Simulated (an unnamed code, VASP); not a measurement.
# Cross-check of HfTeS between VASP and the unnamed code

Aim: how closely do two programs agree when they are given the same cell, functional and k mesh? The cell is taken from a series of runs on this material, whose earlier steps may have relaxed, scaled, displaced or heated it; both programs get it as it stands.

Calculated with the unnamed code; plane waves, with VASP 6.6.1 beside it; PBEsol.

### 1. Starting point

The cell holds 3 atoms: 1 Hf, 1 S and 1 Te. Cell: a = 3.660 Å, b = 3.716 Å, c = 30.000 Å, α = 90.0°, β = 90.0°, γ = 119.5°. Vacuum lies along c.

### 2. VASP: zone-centre phonons, PBEsol

Second derivatives magnify differences that forces hide, and they need a tight electronic threshold.

Lines of VASP's logs that name or quote its potential files are left out.

INCAR

```
SYSTEM = HfTeS
PREC = Accurate
ENCUT = 500
EDIFF = 1E-08
NELM = 120
ISMEAR = 1
SIGMA = 0.2
LREAL = .FALSE.
ALGO = Normal
GGA = PS
NBANDS = 17
LASPH = .TRUE.
LORBIT = 11
LWAVE = .FALSE.
LCHARG = .FALSE.
ISIF = 2
IBRION = 8
GGA_COMPAT = .FALSE.
NELMDL = -8
KPAR = 2
```

POSCAR

```
HfTeS
1.0
    3.6597096532      0.0000000000      0.0000000000
   -1.8298548266      3.2340831941      0.0000000000
    0.0000000000      0.0000000000     30.0000000000
Hf S Te
1 1 1
Direct
    0.0004548247      0.0009096494      0.3388911122
    0.3312634468      0.6625268937      0.3829138685
    0.6682817284      0.3365634569      0.2748616859
```

KPOINTS

```
Automatic mesh
0
Gamma
15 15 1
0 0 0
```

The projector-augmented-wave data sets are Hf_pv, S and Te (PBE family, release 64).

On the command line:

```sh
> mpirun -np 2 vasp_std
```

Numbers of over 12 decimals in the logs are rounded to 6 here.

What it wrote:

```text
[banner, memory and clock lines left out]
running    2 mpi-ranks, on    1 nodes
 distrk:  each k-point on    1 cores,    2 groups
 distr:  one band on    1 cores,    1 groups

 POSCAR found type information on POSCAR HfS Te
 POSCAR found :  3 types and       3 ions
|                                                                             |
|               ----> ADVICE to this user running VASP <----                  |
|                                                                             |
|     You enforced a specific xc type in the INCAR file but a different       |
|     [... a line on the potential file left out ...]
|     I HOPE YOU KNOW WHAT YOU ARE DOING!                                     |
|                                                                             |

 LDA part: xc-table for (Slater+PW92), standard interpolation
 POSCAR, INCAR and KPOINTS ok, starting setup
 FFT: planning ... GRIDC
 FFT: planning ... GRID_SOFT
 FFT: planning ... GRID
 WAVECAR not read
 entering main loop
       N       E                     dE             d eps       ncg     rms          rms(c)
DAV:   1     0.104258646038E+03    0.10426E+03   -0.88180E+03  2728   0.876E+02
DAV:   2    -0.104909192396E+02   -0.11475E+03   -0.11268E+03  2905   0.160E+02
DAV:   3    -0.228746127582E+02   -0.12384E+02   -0.12306E+02  3154   0.525E+01
DAV:   4    -0.231298220837E+02   -0.25521E+00   -0.25460E+00  3430   0.890E+00
DAV:   5    -0.231339905178E+02   -0.41684E-02   -0.41673E-02  3368   0.984E-01
DAV:   6    -0.231340623542E+02   -0.71836E-04   -0.71832E-04  3480   0.112E-01
DAV:   7    -0.231340633728E+02   -0.10187E-05   -0.10188E-05  3352   0.124E-02
DAV:   8    -0.231340633917E+02   -0.18849E-07   -0.18892E-07  3504   0.152E-03    0.490E+01
DAV:   9    -0.220630670831E+02    0.10710E+01   -0.33552E+00  2539   0.838E+00    0.341E+01
DAV:  10    -0.220382686896E+02    0.24798E-01   -0.22558E+00  2843   0.738E+00    0.834E+00
DAV:  11    -0.219330542611E+02    0.10521E+00   -0.75493E-01  2776   0.412E+00    0.181E+00
DAV:  12    -0.219289579376E+02    0.40963E-02   -0.63460E-02  2690   0.126E+00    0.100E+00
DAV:  13    -0.219281245795E+02    0.83336E-03   -0.66314E-03  2947   0.443E-01    0.197E-01
DAV:  14    -0.219280117061E+02    0.11287E-03   -0.50111E-04  3123   0.119E-01    0.124E-01
[...]
DAV:  25    -0.219287771309E+02   -0.53355E-05   -0.14502E-07  2733   0.930E-04    0.645E-04
DAV:  26    -0.219287801984E+02   -0.30675E-05   -0.66790E-08  2658   0.641E-04    0.327E-04
DAV:  27    -0.219287809627E+02   -0.76430E-06   -0.50253E-09  2579   0.211E-04    0.173E-04
DAV:  28    -0.219287815712E+02   -0.60850E-06   -0.45577E-09  2233   0.207E-04    0.889E-05
DAV:  29    -0.219287817537E+02   -0.18250E-06   -0.12403E-09  2436   0.113E-04    0.113E-04
DAV:  30    -0.219287818039E+02   -0.50236E-07    0.15905E-10  2363   0.539E-05    0.251E-05
DAV:  31    -0.219287818289E+02   -0.24942E-07    0.20466E-10  2093   0.386E-05    0.238E-05
DAV:  32    -0.219287818325E+02   -0.35777E-08    0.31402E-10  2056   0.146E-05
   1 F= -.21928782E+02 E0= -.21929295E+02  d E =0.154017E-02
 Linear response reoptimize wavefunctions to high precision
DAV:   1    -0.219287818356E+02   -0.31482E-08    0.32313E-10  2040   0.987E-06
DAV:   2    -0.219287818356E+02   -0.26375E-10    0.32653E-10  1803   0.310E-06
 Linear response DOF=           9
 Linear response progress:
  Degree of freedom:   1/  9
       N       E                     dE             d eps       ncg     rms          rms(c)
RMM:   1    -0.215957843559E+00   -0.21596E+00    0.42983E+00  4077   0.129E+01
RMM:   2    -0.221245932636E+00   -0.52881E-02   -0.41020E-02  5833   0.130E+00    0.579E-01
RMM:   3    -0.220883461834E+00    0.36247E-03   -0.20091E-03  8277   0.216E-01    0.237E-01
RMM:   4    -0.220527082134E+00    0.35638E-03   -0.19605E-04  8152   0.760E-02    0.156E-01
RMM:   5    -0.220180521269E+00    0.34656E-03   -0.45654E-05  8358   0.430E-02    0.118E-02
[...]
RMM:  21    -0.272545684284E+00    0.27284E-07    0.11803E-08  4789   0.347E-05    0.938E-06
RMM:  22    -0.272545678665E+00    0.56185E-08    0.21470E-09  4447   0.402E-05    0.100E-05
 first order change of Fermi-energy   0.22000E+01
 force on displaced ion       1 direction 3 :  -0.000   0.407 -16.602
 Linear response progress:
  Degree of freedom:   4/  9
       N       E                     dE             d eps       ncg     rms          rms(c)
RMM:   1    -0.103333950973E+00   -0.10333E+00    0.43894E-02  9594   0.187E+00
RMM:   2    -0.103309570697E+00    0.24380E-04   -0.38039E-03  6474   0.346E-01    0.517E-01
RMM:   3    -0.103631922656E+00   -0.32235E-03   -0.45715E-04  6713   0.108E-01    0.306E-01
RMM:   4    -0.104238828002E+00   -0.60691E-03   -0.35504E-04  6581   0.878E-02    0.246E-02
RMM:   5    -0.104066232345E+00    0.17260E-03   -0.28395E-05  6790   0.261E-02    0.135E-02
RMM:   6    -0.104039561646E+00    0.26671E-04   -0.32227E-06  7291   0.859E-03    0.533E-03
RMM:   7    -0.104071770039E+00   -0.32208E-04   -0.11596E-06  6514   0.479E-03    0.216E-03
RMM:   8    -0.104062378823E+00    0.93912E-05   -0.58053E-08  6964   0.141E-03    0.134E-03
RMM:   9    -0.104061982234E+00    0.39659E-06    0.13895E-08  7371   0.426E-04    0.629E-04
[...]
Linear response progress:
  Degree of freedom:   6/  9
       N       E                     dE             d eps       ncg     rms          rms(c)
RMM:   1    -0.141908504247E+00   -0.14191E+00    0.41726E-02  5438   0.181E+00
RMM:   2    -0.140944926457E+00    0.96358E-03   -0.32106E-03  3721   0.315E-01    0.512E-01
RMM:   3    -0.140887664758E+00    0.57262E-04   -0.65927E-04  3921   0.111E-01    0.284E-01
RMM:   4    -0.141008438617E+00   -0.12077E-03   -0.17047E-04  4037   0.521E-02    0.414E-02
RMM:   5    -0.140962363799E+00    0.46075E-04   -0.11057E-05  3993   0.156E-02    0.205E-02
RMM:   6    -0.140928122847E+00    0.34241E-04   -0.23280E-06  3870   0.673E-03    0.728E-03
RMM:   7    -0.140924472444E+00    0.36504E-05   -0.40283E-07  3910   0.291E-03    0.161E-03
RMM:   8    -0.140932280307E+00   -0.78079E-05   -0.16767E-07  3886   0.147E-03    0.153E-03
RMM:   9    -0.140930403399E+00    0.18769E-05   -0.86255E-08  3958   0.879E-04    0.636E-04
RMM:  10    -0.140928433643E+00    0.19698E-05   -0.35895E-08  3786   0.308E-04    0.165E-04
RMM:  11    -0.140926527518E+00    0.19061E-05   -0.59706E-08  4096   0.516E-04    0.865E-05
RMM:  12    -0.140926480246E+00    0.47271E-07   -0.49113E-08  4096   0.187E-04    0.121E-04
RMM:  13    -0.140925754471E+00    0.72577E-06   -0.23160E-08  4221   0.274E-04    0.281E-05
RMM:  14    -0.140925678289E+00    0.76182E-07   -0.34961E-08  4144   0.818E-05    0.595E-05
RMM:  15    -0.140925774458E+00   -0.96169E-07   -0.25762E-08  4328   0.119E-04    0.153E-05
RMM:  16    -0.140925770905E+00    0.35530E-08   -0.36302E-09  4051   0.401E-05    0.760E-06
 first order change of Fermi-energy  -0.14304E+01
 force on displaced ion       2 direction 3 :   0.000   0.176  -9.133
 Linear response progress:
  Degree of freedom:   7/  9
       N       E                     dE             d eps       ncg     rms          rms(c)
RMM:   1    -0.399779335430E-01   -0.39978E-01    0.25392E-02  9367   0.884E-01
RMM:   2    -0.408328317829E-01   -0.85490E-03   -0.16143E-03  7180   0.192E-01    0.230E-01
RMM:   3    -0.409222629295E-01   -0.89431E-04   -0.16593E-04  6900   0.646E-02    0.143E-01
RMM:   4    -0.411089327593E-01   -0.18667E-03   -0.65580E-05  6638   0.425E-02    0.100E-02
RMM:   5    -0.410841399087E-01    0.24793E-04   -0.40029E-06  7121   0.106E-02    0.594E-03
RMM:   6    -0.410719029044E-01    0.12237E-04   -0.71228E-07  7016   0.443E-03    0.170E-03
RMM:   7    -0.410732530050E-01   -0.13501E-05   -0.66275E-08  7188   0.135E-03    0.122E-03
RMM:   8    -0.410717119991E-01    0.15410E-05    0.99903E-10  7054   0.521E-04    0.446E-04
RMM:   9    -0.410718490656E-01   -0.13707E-06   -0.90816E-09  7446   0.175E-04    0.236E-04
RMM:  10    -0.410719587900E-01   -0.10972E-06    0.40975E-09  7356   0.682E-05    0.124E-04
RMM:  11    -0.410719397016E-01    0.19088E-07    0.18029E-08  7320   0.298E-05    0.126E-05
RMM:  12    -0.410719222698E-01    0.17432E-07    0.13255E-08  7440   0.145E-05    0.108E-05
RMM:  13    -0.410719112793E-01    0.10990E-07   -0.90488E-10  6784   0.887E-06    0.138E-06
RMM:  14    -0.410719122420E-01   -0.96265E-09   -0.44228E-10  5762   0.595E-06    0.551E-07
 first order change of Fermi-energy  -0.78876E-03
 force on displaced ion       3 direction 1 :  -2.694   0.002   0.002
 Linear response progress:
  Degree of freedom:   8/  9
       N       E                     dE             d eps       ncg     rms          rms(c)
RMM:   1    -0.405226057477E-01   -0.40523E-01    0.26719E-02  5302   0.886E-01
RMM:   2    -0.413654228501E-01   -0.84282E-03   -0.16392E-03  4038   0.193E-01    0.232E-01
RMM:   3    -0.414562871072E-01   -0.90864E-04   -0.16516E-04  3889   0.651E-02    0.144E-01
RMM:   4    -0.416481105529E-01   -0.19182E-03   -0.67833E-05  3737   0.433E-02    0.104E-02
RMM:   5    -0.416223702697E-01    0.25740E-04   -0.42477E-06  3983   0.109E-02    0.617E-03
RMM:   6    -0.416108849668E-01    0.11485E-04   -0.73218E-07  3966   0.439E-03    0.227E-03
RMM:   7    -0.416103496458E-01    0.53532E-06   -0.52834E-08  4101   0.116E-03    0.141E-03
RMM:   8    -0.416103372072E-01    0.12439E-07   -0.63849E-09  4018   0.604E-04    0.647E-04
RMM:   9    -0.416097674077E-01    0.56980E-06   -0.18288E-08  4114   0.224E-04    0.161E-04
RMM:  10    -0.416099868842E-01   -0.21948E-06   -0.48889E-09  4068   0.920E-05    0.123E-04
RMM:  11    -0.416099255766E-01    0.61308E-07    0.44446E-09  4071   0.403E-05    0.101E-05
RMM:  12    -0.416099241748E-01    0.14018E-08    0.55552E-09  4127   0.174E-05    0.933E-06
 first order change of Fermi-energy  -0.48526E-01
 force on displaced ion       3 direction 2 :  -0.000  -2.720   0.173
 Linear response progress:
  Degree of freedom:   9/  9
       N       E                     dE             d eps       ncg     rms          rms(c)
RMM:   1    -0.817289323332E-01   -0.81729E-01    0.56132E-02  5239   0.969E-01
RMM:   2    -0.821485589421E-01   -0.41963E-03   -0.23535E-03  4120   0.237E-01    0.541E-01
RMM:   3    -0.820784221575E-01    0.70137E-04   -0.26738E-04  3767   0.827E-02    0.316E-01
RMM:   4    -0.821731272326E-01   -0.94705E-04   -0.10739E-04  3663   0.456E-02    0.523E-02
RMM:   5    -0.821437440920E-01    0.29383E-04   -0.20644E-05  3676   0.207E-02    0.139E-02
RMM:   6    -0.821378124003E-01    0.59317E-05   -0.13806E-06  3882   0.625E-03    0.850E-03
RMM:   7    -0.821307185098E-01    0.70939E-05   -0.61947E-07  4068   0.337E-03    0.248E-03
RMM:   8    -0.821347953018E-01   -0.40768E-05   -0.51813E-08  3881   0.127E-03    0.181E-03
RMM:   9    -0.821361930690E-01   -0.13978E-05   -0.79199E-09  4097   0.475E-04    0.109E-03
RMM:  10    -0.821370122445E-01   -0.81918E-06   -0.96904E-09  3898   0.324E-04    0.333E-04
RMM:  11    -0.821383927664E-01   -0.13805E-05   -0.61473E-09  3883   0.235E-04    0.141E-04
RMM:  12    -0.821391763294E-01   -0.78356E-06   -0.82537E-09  4237   0.230E-04    0.159E-04
RMM:  13    -0.821399261120E-01   -0.74978E-06   -0.74125E-09  4238   0.226E-04    0.419E-05
RMM:  14    -0.821400359689E-01   -0.10986E-06   -0.40611E-09  4279   0.876E-05    0.308E-05
RMM:  15    -0.821401024778E-01   -0.66509E-07   -0.95648E-09  4284   0.539E-05    0.111E-05
RMM:  16    -0.821400485579E-01    0.53920E-07   -0.13605E-08  4345   0.607E-05    0.265E-05
RMM:  17    -0.821400489186E-01   -0.36072E-09   -0.12609E-08  3982   0.228E-05    0.572E-06
 first order change of Fermi-energy  -0.76972E+00
 force on displaced ion       3 direction 3 :   0.000   0.164  -9.568
 Linear response finished
```

Hardware: 2 MPI ranks of Intel Xeon Platinum 8259CL at 2.50GHz (Skylake/Cascade Lake), shared host.

From OUTCAR (step 2):

```text
ion  position               nearest neighbor table
   1  0.000  0.001  0.339-   2 2.51   2 2.51   2 2.51   3 2.87   3 2.87   3 2.88
   2  0.331  0.663  0.383-   1 2.51   1 2.51   1 2.51
   3  0.668  0.337  0.275-   1 2.87   1 2.87   1 2.88

  LATTYP: Found a base centered orthorhombic cell.
 ALAT       =     3.6597096532
 B/A-ratio  =     1.7673987833
 C/A-ratio  =     8.1973716067

 Subroutine GETGRP returns: Found  2 space group operations
 (whereof  2 operations were pure point group operations)

The static configuration has the point symmetry C_1h.

 Found     64 irreducible k-points:

   k-points           NKPTS =     64   k-points in BZ     NKDIM =     64   number of bands    NBANDS=     17

   dimension x,y,z NGX =    28 NGY =   28 NGZ =  224
   dimension x,y,z NGXF=    56 NGYF=   56 NGZF=  448

   ENCUT  =  500.0 eV  36.75 Ry    6.06 a.u.   6.67  6.77 54.70*2*pi/ulx,y,z

   NELECT =      22.0000    total number of electrons

 k-points in reciprocal lattice and weights: Automatic mesh
   0.00000000  0.00000000  0.00000000       0.004
   0.06666667  0.00000000  0.00000000       0.018
   0.13333333  0.00000000  0.00000000       0.018
   0.20000000  0.00000000  0.00000000       0.018
   0.26666667  0.00000000  0.00000000       0.018
   0.33333333  0.00000000  0.00000000       0.018
   0.40000000  0.00000000  0.00000000       0.018
   0.46666667 -0.00000000  0.00000000       0.018
   0.00000000  0.06666667  0.00000000       0.009
[...]
0.00000000  0.46666667  0.00000000       0.009
   0.06666667  0.46666667  0.00000000       0.009

 average (electrostatic) potential at core
       1 -45.5274       2 -94.4656       3 -96.4076

  Total        0.7723111      0.0537932     -0.0801907      0.0000000      0.0019087      0.0000000
  in kB        3.4848476      0.2427276     -0.3618392      0.0000000      0.0086125      0.0000000
  external PRESSURE =       1.1219120 kB  Pullay stress =       0.0000000 kB

  energy-cutoff  :      500.00
  volume of cell :      355.07
      direct lattice vectors                 reciprocal lattice vectors
     3.659709653  0.000000000  0.000000000     0.273245720  0.154603320  0.000000000
    -1.829854827  3.234083194  0.000000000     0.000000000  0.309206641  0.000000000
     0.000000000  0.000000000 30.000000000     0.000000000  0.000000000  0.033333333

 POSITION                                       TOTAL-FORCE (eV/Angst)
 -----------------------------------------------------------------------------------
      0.00000      0.00294     10.16673         0.000000     -0.000226      0.025575
     -0.00000      2.14267     11.48742        -0.000000      0.000591     -0.035264
      1.82985      1.08847      8.24585        -0.000000     -0.000365      0.009689
 -----------------------------------------------------------------------------------
    total drift:                                0.000000     -0.000053     -0.000206

 Eigenvectors and eigenvalues of the dynamical matrix
 ----------------------------------------------------

   1 f  =    9.023071 THz    56.693626 2PiTHz  300.977247 cm-1    37.316406 meV
             X         Y         Z           dx          dy          dz
      0.000000  0.002942 10.166733     0.000000    0.018725   -0.413030
     -0.000000  2.142667 11.487416    -0.000000   -0.045859    0.908772
      1.829855  1.088474  8.245851     0.000000    0.001097    0.032945

   2 f  =    6.966610 THz    43.772503 2PiTHz  232.381103 cm-1    28.811572 meV
             X         Y         Z           dx          dy          dz
      0.000000  0.002942 10.166733    -0.000000   -0.296685   -0.012702
     -0.000000  2.142667 11.487416     0.000000    0.945687    0.048546
      1.829855  1.088474  8.245851    -0.000000   -0.122678   -0.009298

   3 f  =    6.947481 THz    43.652310 2PiTHz  231.743016 cm-1    28.732459 meV
             X         Y         Z           dx          dy          dz
      0.000000  0.002942 10.166733    -0.296711    0.000000    0.000000
     -0.000000  2.142667 11.487416     0.946954   -0.000000   -0.000000
      1.829855  1.088474  8.245851    -0.123452    0.000000    0.000000

   4 f  =    5.417204 THz    34.037294 2PiTHz  180.698461 cm-1    22.403744 meV
             X         Y         Z           dx          dy          dz
      0.000000  0.002942 10.166733    -0.000000   -0.011556    0.548665
     -0.000000  2.142667 11.487416     0.000000   -0.015450    0.277369
      1.829855  1.088474  8.245851     0.000000    0.021534   -0.788161

   5 f  =    2.713218 THz    17.047649 2PiTHz   90.503198 cm-1    11.220961 meV
             X         Y         Z           dx          dy          dz
      0.000000  0.002942 10.166733     0.000000   -0.619637   -0.016439
     -0.000000  2.142667 11.487416     0.000000   -0.093321   -0.001092
      1.829855  1.088474  8.245851    -0.000000    0.778880    0.020366

   6 f  =    2.698460 THz    16.954927 2PiTHz   90.010949 cm-1    11.159930 meV
             X         Y         Z           dx          dy          dz
      0.000000  0.002942 10.166733    -0.619576   -0.000000   -0.000000
     -0.000000  2.142667 11.487416    -0.092516   -0.000000   -0.000000
      1.829855  1.088474  8.245851     0.779466    0.000000    0.000000

   7 f/i=    0.000869 THz     0.005461 2PiTHz    0.028991 cm-1     0.003594 meV
             X         Y         Z           dx          dy          dz
      0.000000  0.002942 10.166733    -0.000000   -0.078373   -0.722371
     -0.000000  2.142667 11.487416    -0.000000   -0.033143   -0.306154
      1.829855  1.088474  8.245851    -0.000000   -0.066030   -0.610613

   8 f/i=    0.001494 THz     0.009386 2PiTHz    0.049827 cm-1     0.006178 meV
             X         Y         Z           dx          dy          dz
      0.000000  0.002942 10.166733     0.726697   -0.000000   -0.000000
     -0.000000  2.142667 11.487416     0.307764   -0.000000   -0.000000
      1.829855  1.088474  8.245851     0.614161   -0.000000   -0.000000

   9 f/i=    0.002895 THz     0.018190 2PiTHz    0.096568 cm-1     0.011973 meV
             X         Y         Z           dx          dy          dz
      0.000000  0.002942 10.166733    -0.000000   -0.722081    0.078239
     -0.000000  2.142667 11.487416    -0.000000   -0.305823    0.033347
      1.829855  1.088474  8.245851    -0.000000   -0.611122    0.066086

 ELASTIC MODULI CONTR FROM IONIC RELAXATION (kBar)
 Direction    XX          YY          ZZ          XY          YZ          ZX
 --------------------------------------------------------------------------------
 XX        -105.4158    -61.2850   -141.4184      0.0000     53.4245     -0.0000
 YY         -61.2850   -101.8943   -140.6628      0.0000    -46.2296     -0.0000
 ZZ        -141.4184   -140.6628   -255.5121      0.0000      3.4977     -0.0000
 XY           0.0000      0.0000      0.0000    -26.1185     -0.0000     51.7405
 YZ          53.4245    -46.2296      3.4977     -0.0000   -131.7330      0.0000
 ZX          -0.0000     -0.0000     -0.0000     51.7405      0.0000   -110.6552
 --------------------------------------------------------------------------------
```

Harder data sets than Hf_pv exist (the GW ones), and pressures, volumes and forces can shift noticeably with them.

(Part 1 of 2 ends here.)

[Lines on the potential files, build, host, timing and source positions are cut from VASP's logs without a mark.]

[Logs are printed without paths, hosts, clocks, repeated set-up lines and the standing remarks that a program may print on its own settings, such as how far it seeks lower states.]

[Hosts, paths, dates, database ids (printed as entryN), source tags and the programs' standing remarks are cut or masked in the printed files.]

[VASP runs that did not converge can be left out without a line of their own.]
